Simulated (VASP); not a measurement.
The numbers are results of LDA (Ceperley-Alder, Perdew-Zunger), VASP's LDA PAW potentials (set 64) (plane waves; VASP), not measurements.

Input for VASP

INCAR:
```
# general
SYSTEM   =  AlNi3
PREC     =  Accurate
ENCUT    =  210   # plane-wave cut-off (eV)
LREAL    =  .FALSE.   # projection in real space or not
LASPH    =  .TRUE.

# electronic loop
EDIFF    =  1E-6
NELM     =  100
ALGO     =  Normal
LMAXMIX  =  4

# smearing
ISMEAR   =  1
SIGMA    =  0.2   # width (eV)

# spin
ISPIN    =  2   # spin-polarised

# ions
ISIF     =  2   # forces and stress, cell fixed

# output
LWAVE    =  .FALSE.
LCHARG   =  .FALSE.
LORBIT   =  11   # lm-projected
```

File KPOINTS:
```
Automatic mesh
0
Gamma
8 8 8
0.5 0.5 0.5
```

POSCAR:
```
AlNi3
1
    3.5945680000     0.0000000000     0.0000000000
    0.0000000000     3.5945680000     0.0000000000
    0.0000000000     0.0000000000     3.5945680000
Al Ni
1 3
Direct
  0.0000000000   0.0000000000   0.0000000000
  0.0000000000   0.5000000000   0.5000000000
  0.5000000000   0.0000000000   0.5000000000
  0.5000000000   0.5000000000   0.0000000000
```

POTCAR, in this order: Al Ni (LDA.64 set). Program: vasp_std. The INCAR's line for the spin-polarised start is left out here.

Output

OUTCAR:
```
 ion  position               nearest neighbor table
   1  0.000  0.000  0.000-   2 2.54   3 2.54   4 2.54   2 2.54   3 2.54   2 2.54   4 2.54   2 2.54
                             3 2.54   4 2.54   3 2.54   4 2.54
   2  0.000  0.500  0.500-   1 2.54   3 2.54   4 2.54   1 2.54   4 2.54   1 2.54   3 2.54   1 2.54
                             3 2.54   4 2.54   4 2.54   3 2.54
   3  0.500  0.000  0.500-   1 2.54   2 2.54   4 2.54   1 2.54   4 2.54   2 2.54   4 2.54   4 2.54
                             1 2.54   2 2.54   1 2.54   2 2.54
   4  0.500  0.500  0.000-   1 2.54   2 2.54   3 2.54   2 2.54   3 2.54   1 2.54   3 2.54   3 2.54
                             1 2.54   2 2.54   2 2.54   1 2.54
  LATTYP: Found a simple cubic cell.
 ALAT       =     3.5945680000
 Subroutine PRICEL returns:
 Original cell was already a primitive cell.
 Subroutine GETGRP returns: Found 48 space group operations
The static configuration has the point symmetry O_h .
The dynamic configuration has the point symmetry O_h .
The overall configuration has the point symmetry O_h .
 Subroutine INISYM returns: Found 48 space group operations
 Subroutine IBZKPT returns following result:
 Found     20 irreducible k-points:

 Following reciprocal coordinates:
            Coordinates               Weight
  0.062500  0.062500  0.062500      8.000000
  0.187500  0.062500  0.062500     24.000000
...
```

### OSZICAR
```
       N       E                     dE             d eps       ncg     rms          rms(c)
DAV:   1     0.945321399290E+02    0.94532E+02   -0.84412E+03  1872   0.809E+02
DAV:   2    -0.259211347947E+02   -0.12045E+03   -0.11337E+03  1847   0.208E+02
DAV:   3    -0.288361989805E+02   -0.29151E+01   -0.28749E+01  2155   0.415E+01
DAV:   4    -0.288566644067E+02   -0.20465E-01   -0.20462E-01  1952   0.314E+00
DAV:   5    -0.288569364343E+02   -0.27203E-03   -0.27203E-03  2183   0.377E-01    0.241E+01
DAV:   6    -0.308002268859E+02   -0.19433E+01   -0.63068E+01  2057   0.993E+01    0.203E+01
DAV:   7    -0.248670435550E+02    0.59332E+01   -0.16964E+01  2099   0.509E+01    0.196E+00
DAV:   8    -0.248412876440E+02    0.25756E-01   -0.35428E-01  1987   0.335E+00    0.126E+00
DAV:   9    -0.248213136801E+02    0.19974E-01   -0.28978E-02  2127   0.151E+00    0.564E-01
DAV:  10    -0.248196757935E+02    0.16379E-02   -0.12509E-03  2045   0.336E-01    0.199E-01
DAV:  11    -0.248192733311E+02    0.40246E-03   -0.35990E-04  2064   0.155E-01    0.669E-02
DAV:  12    -0.248192526725E+02    0.20659E-04   -0.66112E-05  2115   0.101E-01    0.419E-02
DAV:  13    -0.248192530809E+02   -0.40842E-06   -0.74788E-06  1978   0.249E-02
   1 F= -.24819253E+02 E0= -.24818447E+02  d E =-.241734E-02  mag=     0.3999
```

**OUTCAR**
```
------------------------ aborting loop because EDIFF is reached ----------------------------------------
  FORCE on cell =-STRESS in cart. coord.  units (eV):
  Direction    XX          YY          ZZ          XY          YZ          ZX
  --------------------------------------------------------------------------------------
  Total      -21.3343517    -21.3343517    -21.3343517     -0.0000000      0.0000000     -0.0000000
  in kB     -735.9527301   -735.9527301   -735.9527301     -0.0000000      0.0000000     -0.0000000
  external PRESSURE =    -735.9527301 kB  Pullay stress =       0.0000000 kB
  volume of cell :       46.45
      direct lattice vectors                 reciprocal lattice vectors
     3.594568000  0.000000000  0.000000000     0.278197547  0.000000000  0.000000000
     0.000000000  3.594568000  0.000000000     0.000000000  0.278197547  0.000000000
     0.000000000  0.000000000  3.594568000     0.000000000  0.000000000  0.278197547
 POSITION                                       TOTAL-FORCE (eV/Angst)
 -----------------------------------------------------------------------------------
      0.00000      0.00000      0.00000         0.000000      0.000000      0.000000
      0.00000      1.79728      1.79728         0.000000      0.000000      0.000000
      1.79728      0.00000      1.79728         0.000000      0.000000      0.000000
      1.79728      1.79728      0.00000         0.000000      0.000000      0.000000
 -----------------------------------------------------------------------------------
    total drift:                                0.000000      0.000000      0.000000
  FREE ENERGIE OF THE ION-ELECTRON SYSTEM (eV)
  ---------------------------------------------------
  free  energy   TOTEN  =       -24.8192530809 eV

  energy  without entropy=      -24.8168357389  energy(sigma->0) =      -24.81844730

 total charge

# of ion       s       p       d       tot
------------------------------------------
    1        0.413   0.390   0.000   0.803
    2        0.476   0.474   8.539   9.489
    3        0.476   0.474   8.539   9.489
    4        0.476   0.474   8.539   9.489
--------------------------------------------------
tot          1.841   1.812  25.617  29.270

 magnetization (x)

# of ion       s       p       d       tot
------------------------------------------
    1       -0.000  -0.004   0.000  -0.004
    2       -0.001  -0.003   0.145   0.141
    3       -0.001  -0.003   0.145   0.141
    4       -0.001  -0.003   0.145   0.141
--------------------------------------------------
tot         -0.003  -0.012   0.436   0.420
```
(Selected blocks of OUTCAR.)

OUTCAR:
```
 val. band max:        8.6247391568   @ k =   0.3125   0.1875   0.0625

 cond. band min:       8.6393225409   @ k =   0.4375   0.4375   0.4375


 Fermi energy:         8.6260454407

 spin component 1

 k-point     1 :       0.0625    0.0625    0.0625
  band No.  band energies     occupation
      1      -0.7828      1.00000
      2       4.6951      1.00000
      3       5.2878      1.00000
      4       5.2878      1.00000
      5       5.6307      1.00000
      6       5.6805      1.00000
      7       5.6805      1.00000
      8       7.3331      1.00000
      9       7.4720      1.00000
     10       7.4720      1.00000
     11       8.1759      1.00328
     12       8.1759      1.00328
     13       8.3427      1.03114
     14       8.3427      1.03114
     15       8.3645      1.03451
     16       8.5988      0.61421
     17       9.6526     -0.00000
     18       9.8568     -0.00000
     19       9.8568     -0.00000
     20      15.5724      0.00000
     21      15.5724      0.00000
     22      16.1579      0.00000
     23      19.7938      0.00000

 k-point     2 :       0.1875    0.0625    0.0625
  band No.  band energies     occupation
      1      -0.4152      1.00000
      2       4.7196      1.00000
      3       5.1191      1.00000
      4       5.5325      1.00000
      5       5.6625      1.00000
      6       5.7543      1.00000
      7       5.8360      1.00000
      8       7.0709      1.00000
      9       7.2592      1.00000
     10       7.4598      1.00000
     11       7.7868      1.00000
     12       8.0393      1.00013
     13       8.0542      1.00020
     14       8.1854      1.00393
     15       8.2914      1.01972
     16       8.5928      0.63849
     17       8.7640      0.04383
     18      10.6033     -0.00000
     19      10.6619     -0.00000
     20      15.6129      0.00000
     21      16.0365      0.00000
     22      17.7948      0.00000
     23      18.1872      0.00000
...
```

AlNi3 is a metal here: the small gap between the printed band edges comes from the finite k-mesh. At this low cut-off the stress carries a large Pulay error, which pulls relaxed volumes low, so the printed pressure isn't the material's own.  The run has a spin-polarised start.

The structure comes from a computed database's AlNi3 entry; how it stands against other phases isn't given here. The cell was rescaled from that entry's and not relaxed at this level, so its edge isn't an equilibrium lattice constant, and the small moment belongs to this volume. The run is one of a series of settings (ENCUT = 210, GGA removed, KPOINTS 8×8×8 Γ-centred mesh shifted by (0.5, 0.5, 0.5), POTCAR Al Ni (LDA.64 set) against the base run), some of them coarse on purpose.
